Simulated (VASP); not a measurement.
# Ba: convergence, relaxation of the cell

Ba, Im-3m (no. 229), 1 atom in the cell. SCAN; PAW potentials Ba_sv (PBE set). VASP 6.6.1. The cell is changed on purpose: volume scaled by 0.95.

Wanted: cell volume within 0.2 %; lattice lengths within 0.1 %; shortest distances from each atom, periodic images included within 0.005 Å.

Caution: a tighter EDIFF was faster here than the one chosen; What the run is for: cell; Accuracy asked: standard.

The series start from Plane-wave cutoff (eV): 280; Smearing width (eV): 0.03; k-point mesh: 9 × 9 × 9; Relaxation passes: 2; Ionic threshold (EDIFFG): -0.005; Electronic threshold (eV): 1e-6; Precision mode (PREC): Accurate; Relaxation algorithm: IBRION=2 POTIM=0.5. Each series keeps the choices made before it, and each single choice may use up half of a tolerance. Times cover all steps of a run.

## Plane-wave cutoff (eV)

| Plane-wave cutoff (eV) | Cell volume (Å³) | Lattice lengths, largest deviation against the largest value | Shortest distances from each atom, periodic images included, largest deviation (Å) | Time (s) |
|---|---|---|---|---|
| 180 | 64.11 | 0.029 % | 0.0013 | 179 |
| 210 | 64.06 | 0.06 % | 0.0026 | 133 |
| 240 | 63.74 | 0.22 % | 0.0098 | 138 |
| 280 | 64.24 | 0.035 % | 0.0015 | 250 |
| 320 | 64.35 | 0.094 % | 0.0041 | 297 |
| 390 | 64.44 | 0.14 % | 0.0062 | 228 |
| 490 | 64.53 | 0.19 % | 0.0082 | 271 |
| 650 (reference) | 64.17 | 0 % | 0.0000 | 374 |

Chosen: 650; the next looser run is off by more than half of the tolerance, so convergence isn't shown beyond this value.

## Smearing width (eV)

| Smearing width (eV) | Cell volume (Å³) | Lattice lengths, largest deviation against the largest value | Shortest distances from each atom, periodic images included, largest deviation (Å) | Time (s) |
|---|---|---|---|---|
| 0.15 | 64.57 | 0.25 % | 0.0111 | 585 |
| 0.1 | 64.32 | 0.13 % | 0.0055 | 429 |
| 0.07 | 64.28 | 0.11 % | 0.0047 | 471 |
| 0.05 | 64.34 | 0.14 % | 0.0060 | 459 |
| 0.03 | 64.17 | 0.049 % | 0.0021 | 374 |
| 0.02 (reference) | 64.08 | 0 % | 0.0000 | 328 |

Chosen: 0.02; the next looser run is off by more than half of the tolerance, so convergence isn't shown beyond this value.

These runs use the 9 × 9 × 9 mesh.

## k-point mesh

| k-point mesh | Cell volume (Å³) | Lattice lengths, largest deviation against the largest value | Shortest distances from each atom, periodic images included, largest deviation (Å) | Time (s) |
|---|---|---|---|---|
| 4 × 4 × 4 | 66.03 | 1 % | 0.0454 | 302 |
| 5 × 5 × 5 | 62.61 | 0.74 % | 0.0323 | 249 |
| 6 × 6 × 6 | 64.75 | 0.38 % | 0.0165 | 318 |
| 7 × 7 × 7 | 65.21 | 0.62 % | 0.0268 | 384 |
| 9 × 9 × 9 | 64.08 | 0.031 % | 0.0014 | 328 |
| 11 × 11 × 11 (reference) | 64.02 | 0 % | 0.0000 | 492 |

Chosen: 9 × 9 × 9, the loosest value from which every tighter one stays within half of the tolerance.

## Relaxation passes

| Relaxation passes | Cell volume (Å³) | Lattice lengths, largest deviation against the largest value | Shortest distances from each atom, periodic images included, largest deviation (Å) | Time (s) |
|---|---|---|---|---|
| 1 | 64.08 | 0 % | 0.0000 | 250 |
| 2 | 64.08 | 0 % | 0.0000 | 328 |
| 3 (reference) | 64.08 | 0 % | 0.0000 | 525 |

Chosen: 1.

## Ionic threshold (EDIFFG)

| Ionic threshold (EDIFFG) | Cell volume (Å³) | Lattice lengths, largest deviation against the largest value | Shortest distances from each atom, periodic images included, largest deviation (Å) | Time (s) |
|---|---|---|---|---|
| -0.05 | 64.08 | 0.041 % | 0.0018 | 292 |
| -0.02 | 64.08 | 0.041 % | 0.0018 | 272 |
| -0.01 | 64.08 | 0.041 % | 0.0018 | 272 |
| -0.005 | 64.08 | 0.041 % | 0.0018 | 250 |
| -0.002 (reference) | 64.16 | 0 % | 0.0000 | 698 |

Chosen: -0.002; the next looser run is off by more than half of the tolerance, so convergence isn't shown beyond this value.

## Electronic threshold (eV)

| Electronic threshold (eV) | Cell volume (Å³) | Lattice lengths, largest deviation against the largest value | Shortest distances from each atom, periodic images included, largest deviation (Å) | Time (s) |
|---|---|---|---|---|
| 0.0001 | 64.05 | 0.081 % | 0.0035 | 802 |
| 1e-5 | 64.02 | 0.091 % | 0.0040 | 313 |
| 1e-6 | 64.16 | 0.023 % | 0.0010 | 698 |
| 1e-7 (reference) | 64.2 | 0 % | 0.0000 | 339 |

Chosen: 1e-6.

## Precision mode (PREC)

| Precision mode (PREC) | Cell volume (Å³) | Lattice lengths, largest deviation against the largest value | Shortest distances from each atom, periodic images included, largest deviation (Å) | Time (s) |
|---|---|---|---|---|
| Normal | 64.26 | 0.053 % | 0.0023 | 522 |
| Accurate (reference) | 64.16 | 0 % | 0.0000 | 698 |

Chosen: Accurate; the one before it in the list is off by more than half of the tolerance.

## All choices together

| Input | Cell volume (Å³) | Lattice lengths, largest deviation against the largest value | Shortest distances from each atom, periodic images included, largest deviation (Å) | Time (s) |
|---|---|---|---|---|
| the program's defaults (naive) | 65.13 | 0.59 % | 0.0259 | 16 |
| chosen settings | 64.02 | 0.017 % | 0.0007 | 398 |
| reference settings throughout | 63.98 | 0 % | 0.0000 | 1070 |

The chosen settings stay within the tolerance of the reference run, but the reference itself isn't shown to be converged in: Plane-wave cutoff (eV), Smearing width (eV), k-point mesh, Ionic threshold (EDIFFG).

Values of the reference run: Lattice lengths: 4.364, 4.364, 4.364 Å; Shortest distances from each atom, periodic images included: 4.364, 4.364, 4.364, 4.364 Å.

The joint check then changed k-point mesh from 9 × 9 × 9 to 11 × 11 × 11, and the input below holds these values.

## The input

INCAR.step1:
```
SYSTEM = Ba
METAGGA = SCAN
ISMEAR = -1
SIGMA = 0.02
LWAVE = .False.
LCHARG = .False.
NSW = 80
PREC = Accurate
LASPH = .True.
LREAL = .False.
ALGO = Normal
EDIFF = 1E-6
NELM = 120
GGA_COMPAT = .False.
IBRION = 2
ISIF = 3
EDIFFG = -0.002
NELMIN = 4
ENCUT = 650
LMIXTAU = .True.
KPAR = 4
POTIM = 0.5
```

INCAR.step2, as INCAR.step1 but for:
```
- NSW = 80
- IBRION = 2
- ISIF = 3
- EDIFFG = -0.002
- NELMIN = 4
- POTIM = 0.5
+ ISIF = 2
```

KPOINTS:
```
Automatic mesh
0
Gamma
  11 11 11
  0 0 0
```

POSCAR.step1:
```
Ba
1.0
   -2.4640087405      2.4640087405      2.4640087405
    2.4640087405     -2.4640087405      2.4640087405
    2.4640087405      2.4640087405     -2.4640087405
Ba
1
Direct
    0.0000000000      0.0000000000      0.0000000000
```

Commands (each step's output is kept before the next begins):
```
cat potpaw_PBE.64/Ba_sv/POTCAR > POTCAR
cp INCAR.step1 INCAR
cp POSCAR.step1 POSCAR
mpirun -np 4 vasp_std > vasp.out
cp CONTCAR POSCAR
cp INCAR.step2 INCAR
mpirun -np 4 vasp_std > vasp.out
```

The chosen input took VASP 6.6.1 398 s on 4 cores (Intel Xeon Platinum 8175M @ 2.50GHz (Skylake/Cascade Lake)), a shared host.

## An input that fails: ionic step far too long

It runs to its end, but against the unchanged starting input it is off by 0.39 % in the cell volume, 0.13 % in the lattice lengths, 0.0056 Å in the shortest distances from each atom, periodic images included.

Changes against the starting input:
```
(steps 1 and 2)
- NSW = 80
- NELM = 120
- IBRION = 2
- POTIM = 0.5
+ NSW = 30
+ NELM = 57
+ IBRION = 1
+ POTIM = 3.0
```
